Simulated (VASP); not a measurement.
# Cd3Ag (Pm-3m) in VASP: single point with PBEsol

Aim: the single point of Cd3Ag with PBEsol.

All numbers are computed with VASP 6.6.1; they aren't measurements. Logs are shortened: lines on timing, memory, paths and dates and some standing lists are left out, and cuts for length are marked.

## Step 1: The cell of the first run

Symmetry: Pm-3m, No. 221, cubic system. Conventional cell: a = 4.257 Å, b = 4.257 Å, c = 4.257 Å, α = 90.00°, β = 90.00°, γ = 90.00°. Cd (site symmetry 4/mmm) has 8 Cd at 3.01 Å and 4 Ag at 3.01 Å within 4.0 Å. Within 4.0 Å of Ag (site symmetry m-3m) lie 12 Cd at 3.01 Å.

## Step 2: Single point, PBEsol

Input file INCAR:

```
SYSTEM = Cd3Ag
PREC = Accurate
ENCUT = 500
EDIFF = 1E-6
ISMEAR = -1
SIGMA = 0.05
LREAL = .False.
LASPH = .True.
NELM = 120
ALGO = Normal
ISIF = 2
LWAVE = .False.
LCHARG = .False.
GGA = PS
NBANDS = 32
GGA_COMPAT = .False.
```

Input file KPOINTS:

```
regular mesh
0
Gamma
  5 5 5
  0 0 0
```

Input file POSCAR:

```
Cd3Ag
1.0
    4.2571899844      0.0000000000      0.0000000000
    0.0000000000      4.2571899844      0.0000000000
    0.0000000000      0.0000000000      4.2571899844
Cd Ag
3 1
Direct
    0.0000000000      0.0000000000      0.0000000000
    0.0000000000      0.5000000000      0.5000000000
    0.5000000000      0.0000000000      0.5000000000
    0.5000000000      0.5000000000      0.0000000000
```

Potentials or basis: VASP PAW PBE potentials, release 64 (Cd, Ag).

Launch:

```sh
cat potpaw_PBE.64/Cd/POTCAR potpaw_PBE.64/Ag/POTCAR > POTCAR
mpirun -np 1 vasp_std > vasp.out
```

OUTCAR:

```text
SYSTEM = Cd3Ag
   PREC = Accurate
   ENCUT = 500
   EDIFF = 1E-6
   ISMEAR = -1
   LREAL = .False.
   LASPH = .True.
   NELM = 120
   ISIF = 2
   GGA = PS

 ion  position               nearest neighbor table
   1  0.000  0.000  0.000-   2 3.01   3 3.01   4 3.01   2 3.01   3 3.01   2 3.01   4 3.01   2 3.01
                             3 3.01   4 3.01   3 3.01   4 3.01
   2  0.000  0.500  0.500-   1 3.01   3 3.01   4 3.01   1 3.01   4 3.01   1 3.01   3 3.01   1 3.01
                             3 3.01   4 3.01   4 3.01   3 3.01
   3  0.500  0.000  0.500-   1 3.01   2 3.01   4 3.01   1 3.01   4 3.01   2 3.01   4 3.01   4 3.01
                             1 3.01   2 3.01   1 3.01   2 3.01
   4  0.500  0.500  0.000-   1 3.01   2 3.01   3 3.01   2 3.01   3 3.01   1 3.01   3 3.01   3 3.01
                             1 3.01   2 3.01   2 3.01   1 3.01

  LATTYP: Found a simple cubic cell.
 ALAT       =     4.2571899844

  Lattice vectors:

 A1 = (   4.2571899844,   0.0000000000,   0.0000000000)
 A2 = (   0.0000000000,   4.2571899844,   0.0000000000)
 A3 = (   0.0000000000,   0.0000000000,   4.2571899844)

Analysis of symmetry for initial positions (statically):
=====================================================================
 Subroutine PRICEL returns:
 Original cell was already a primitive cell.

 Routine SETGRP: Setting up the symmetry group for a
 simple cubic supercell.

 Subroutine GETGRP returns: Found 48 space group operations
 (whereof 16 operations were pure point group operations)
 out of a pool of 48 trial point group operations.

The static configuration has the point symmetry D_4h.
 The point group associated with its full space group is O_h .

Analysis of symmetry for dynamics (positions and initial velocities):
=====================================================================
 Subroutine PRICEL returns:
 Original cell was already a primitive cell.

 Routine SETGRP: Setting up the symmetry group for a
 simple cubic supercell.

 Subroutine GETGRP returns: Found 48 space group operations
 (whereof 16 operations were pure point group operations)
 out of a pool of 48 trial point group operations.

The dynamic configuration has the point symmetry D_4h.
 The point group associated with its full space group is O_h .

 Subroutine INISYM returns: Found 48 space group operations
 (whereof 16 operations are pure point group operations),
 and found     1 'primitive' translations

----------------------------------------------------------------------------------------

                                     Primitive cell

  volume of cell :      77.1559

  direct lattice vectors                    reciprocal lattice vectors
     4.257189984  0.000000000  0.000000000     0.234896729  0.000000000  0.000000000
     0.000000000  4.257189984  0.000000000     0.000000000  0.234896729  0.000000000
     0.000000000  0.000000000  4.257189984     0.000000000  0.000000000  0.234896729

  length of vectors
     4.257189984  4.257189984  4.257189984     0.234896729  0.234896729  0.234896729

  position of ions in fractional coordinates (direct lattice)
     0.000000000  0.000000000  0.000000000
     0.000000000  0.500000000  0.500000000
     0.500000000  0.000000000  0.500000000
     0.500000000  0.500000000  0.000000000

  ion indices of the primitive-cell ions
   primitive index   ion index
                 1           1
                 2           2
                 3           3
                 4           4

----------------------------------------------------------------------------------------

 KPOINTS: regular mesh

Automatic generation of k-mesh.
 Grid dimensions read from file:
 generate k-points for:    5    5    5

 Generating k-lattice:

  Cartesian coordinates                     Fractional coordinates (reciprocal lattice)
     0.046979346  0.000000000  0.000000000     0.200000000  0.000000000  0.000000000
     0.000000000  0.046979346  0.000000000     0.000000000  0.200000000  0.000000000
     0.000000000  0.000000000  0.046979346     0.000000000  0.000000000  0.200000000

  Length of vectors
     0.046979346  0.046979346  0.046979346

  Shift w.r.t. Gamma in fractional coordinates (k-lattice)
     0.000000000  0.000000000  0.000000000

 Subroutine IBZKPT returns following result:
 ===========================================

 Found     10 irreducible k-points:

 Following reciprocal coordinates:
            Coordinates               Weight
  0.000000  0.000000  0.000000      1.000000
  0.200000  0.000000  0.000000      6.000000
  0.400000  0.000000  0.000000      6.000000
  0.200000  0.200000  0.000000     12.000000
  0.400000  0.200000  0.000000     24.000000
  0.400000  0.400000  0.000000     12.000000
  0.200000  0.200000  0.200000      8.000000
  0.400000  0.200000  0.200000     24.000000
  0.400000  0.400000  0.200000     24.000000
  0.400000  0.400000  0.400000      8.000000
   k-points           NKPTS =     10   k-points in BZ     NKDIM =     10   number of bands    NBANDS=     32
   number of dos      NEDOS =    301   number of ions     NIONS =      4
   total plane-waves  NPLWV =  32768
   dimension x,y,z NGX =    32 NGY =   32 NGZ =   32
   dimension x,y,z NGXF=    64 NGYF=   64 NGZF=   64
   ions per type =               3   1
   NGX,Y,Z   is equivalent  to a cutoff of  12.50, 12.50, 12.50 a.u.
   NGXF,Y,Z  is equivalent  to a cutoff of  24.99, 24.99, 24.99 a.u.
 SYSTEM =  Cd3Ag
   PREC   = accura    normal or accurate (medium, high low for compatibility)
   ISTART =      0    job   : 0-new  1-cont  2-samecut
   ICHARG =      2    charge: 1-file 2-atom 10-const
   ISPIN  =      1    spin polarized calculation?
   LNONCOLLINEAR =      F non collinear calculations
   LSORBIT =      F    spin-orbit coupling
   LASPH  =      T    aspherical Exc in radial PAW
   ENCUT  =  500.0 eV  36.75 Ry    6.06 a.u.   7.76  7.76  7.76*2*pi/ulx,y,z
   NELM   =    120;   NELMIN=  2; NELMDL= -5     # of ELM steps
   EDIFF  = 0.1E-05   stopping-criterion for ELM
   LREAL  =      F    real-space projection
   EDIFFG = 0.1E-04   stopping-criterion for IOM
   NSW    =      0    number of steps for IOM
   IBRION =     -1    ionic relax: 0-MD 1-quasi-New 2-CG
   NFREE  =      0    steps in history (QN), initial steepest desc. (CG)
   ISIF   =      2    stress and relaxation
   ISYM   =      2    0-nonsym 1-usesym 2-fastsym
   POTIM  = 0.5000    time-step for ionic-motion
   TEBEG  =    0.0;   TEEND  =   0.0 temperature during run
   PSTRESS=    0.0 pullay stress
   NELECT =      47.0000    total number of electrons
   NUPDOWN=      -1.0000    fix difference up-down
   EMIN   =  10.00;   EMAX   =-10.00  energy-range for DOS
   EFERMI =   0.00;   METHOD = LEGACY
   ISMEAR =    -1;   SIGMA  =   0.05  broadening in eV -4-tet -1-fermi 0-gaus
   EFERMI_NEDOS =   21; number of points for ismear=-14 and -15
   IALGO  =     38    algorithm
   IMIX   =      4    mixing-type and parameters
     AMIX     =   0.40;   BMIX     =  1.00
     AMIX_MAG =   1.60;   BMIX_MAG =  1.00
  volume/ion in A,a.u.               =      19.29       130.17
  Fermi-wavevector in a.u.,A,eV,Ry     =   1.387771  2.622507 26.203567  1.925908
  Thomas-Fermi vector in A             =   2.511960
   LORBIT       =      0    0 simple, 1 ext, 2 COOP (PROOUT), +10 PAW based schemes
   GGA     = PS    functional components
   LHFCALC =     F    Hartree Fock is set to
   AEXX    =    0.0000 exact exchange contribution
   IVDW    =     0    specifies the selected vdW correction
   LEPSILON=     F    determine dielectric tensor
   LRPA    =     F    only Hartree local field effects (RPA)
 non-spin polarized calculation
  energy-cutoff  :      500.00
  volume of cell :       77.16
 maximum number of plane-waves:      1971
 NGX is ok and might be reduce to    32
   NGX = 15   NGY = 15   NGZ = 15

 number of electron      47.0000000 magnetization

 Free energy of the ion-electron system (eV)
  ---------------------------------------------------
  ext. energy  EPLUGINS =         0.00000000
  ---------------------------------------------------
  free energy    TOTEN  =        -7.05579982 eV

  energy without entropy =       -7.04775754  energy(sigma->0) =       -7.05177868

 E-fermi :   4.2401     XC(G=0): -11.8084

 val. band max:        4.1020501979   @ k =   0.4000   0.2000   0.2000
 cond. band min:       4.5521257602   @ k =   0.2000   0.0000   0.0000
 fundamental gap:      0.4500755623
 Fermi energy:         4.2400802846

 k-point     1 :       0.0000    0.0000    0.0000
  band No.  band energies     occupation
      1      -5.6459      2.00000
      2      -5.4546      2.00000
      3      -5.4546      2.00000
      4      -5.4546      2.00000
      5      -5.1910      2.00000
      6      -5.1910      2.00000
[... 24 lines left out ...]
     31      12.5520      0.00000
     32      12.5520      0.00000

 k-point     2 :       0.2000    0.0000    0.0000
  band No.  band energies     occupation
      1      -5.5161      2.00000
      2      -5.4059      2.00000
      3      -5.3318      2.00000
      4      -5.3318      2.00000
      5      -5.1328      2.00000
      6      -5.0616      2.00000
[... 24 lines left out ...]
     31      11.2027      0.00000
     32      12.8444      0.00000

 k-point     3 :       0.4000    0.0000    0.0000
  band No.  band energies     occupation
      1      -5.3121      2.00000
      2      -5.2457      2.00000
      3      -5.0155      2.00000
      4      -4.9957      2.00000
      5      -4.9957      2.00000
      6      -4.7788      2.00000
[... 24 lines left out ...]
     31      14.4179      0.00000
     32      14.4181      0.00000

 k-point     4 :       0.2000    0.2000    0.0000
  band No.  band energies     occupation
      1      -5.4174      2.00000
      2      -5.3298      2.00000
      3      -5.2459      2.00000
      4      -5.2404      2.00000
      5      -5.0352      2.00000
      6      -4.9559      2.00000
[... 164 lines left out ...]
     31      13.0580      0.00000
     32      13.1440      0.00000

 k-point     9 :       0.4000    0.4000    0.2000
  band No.  band energies     occupation
      1      -5.2285      2.00000
      2      -5.0995      2.00000
      3      -5.0494      2.00000
      4      -5.0486      2.00000
      5      -4.8680      2.00000
      6      -4.7692      2.00000
[... 24 lines left out ...]
     31      14.1859      0.00000
     32      15.6158      0.00000

 k-point    10 :       0.4000    0.4000    0.4000
  band No.  band energies     occupation
      1      -5.3306      2.00000
      2      -5.2936      2.00000
      3      -5.2114      2.00000
      4      -5.2114      2.00000
      5      -4.8463      2.00000
      6      -4.8463      2.00000
[... 24 lines left out ...]
     31      16.7620      0.00000
     32      17.1590      0.00000

------------------------ aborting loop because EDIFF is reached ----------------------------------------

  FORCE on cell =-STRESS in cart. coord.  units (eV):
  Direction    XX          YY          ZZ          XY          YZ          ZX
  --------------------------------------------------------------------------------------
  -------------------------------------------------------------------------------------
  Total        0.1097088      0.1097088      0.1097088     -0.0000000      0.0000000     -0.0000000
  in kB        2.2781535      2.2781535      2.2781535     -0.0000000      0.0000000     -0.0000000
  external PRESSURE =       2.2781535 kB  Pullay stress =       0.0000000 kB

 VOLUME and BASIS-vectors are now :
 -----------------------------------------------------------------------------
  energy-cutoff  :      500.00
  volume of cell :       77.16
      direct lattice vectors                 reciprocal lattice vectors
     4.257189984  0.000000000  0.000000000     0.234896729  0.000000000  0.000000000
     0.000000000  4.257189984  0.000000000     0.000000000  0.234896729  0.000000000
     0.000000000  0.000000000  4.257189984     0.000000000  0.000000000  0.234896729

 POSITION                                       TOTAL-FORCE (eV/Angst)
 -----------------------------------------------------------------------------------
      0.00000      0.00000      0.00000         0.000000      0.000000      0.000000
      0.00000      2.12859      2.12859         0.000000      0.000000      0.000000
      2.12859      0.00000      2.12859         0.000000      0.000000      0.000000
      2.12859      2.12859      0.00000         0.000000      0.000000      0.000000
 -----------------------------------------------------------------------------------
    total drift:                                0.000000     -0.000000     -0.000000

  FREE ENERGIE OF THE ION-ELECTRON SYSTEM (eV)
  ---------------------------------------------------
  free  energy   TOTEN  =        -7.0557998215 eV

  energy  without entropy=       -7.0477575448  energy(sigma->0) =       -7.05177868
```

Wall time 15 s (1 thread of Intel Xeon (Emerald Rapids), shared host); peak memory 0.18 GiB.

What came out:

```yaml
Free_energy: -7.0558 eV
Pressure: 0.2 GPa
Band_gap_on_the_k_mesh: zero (an odd number of electrons rules out a gap without spin polarisation)
```

Levels at points of the mesh, in eV from the Fermi level:
| k point | band 21 | band 22 | band 23 | band 24 | band 25 | band 26 | band 27 | band 28 |
| --- | --- | --- | --- | --- | --- | --- | --- | --- |
| (0.00, 0.00, 0.00) | -4.35 | -0.39 | -0.39 | -0.39 | 2.80 | 2.80 | 3.36 | 7.71 |

Caveat: the PAW data sets were made with another functional, which shifts forces and pressure a little.

The gap in the log of VASP goes by the Fermi energy; the results here count the filled bands.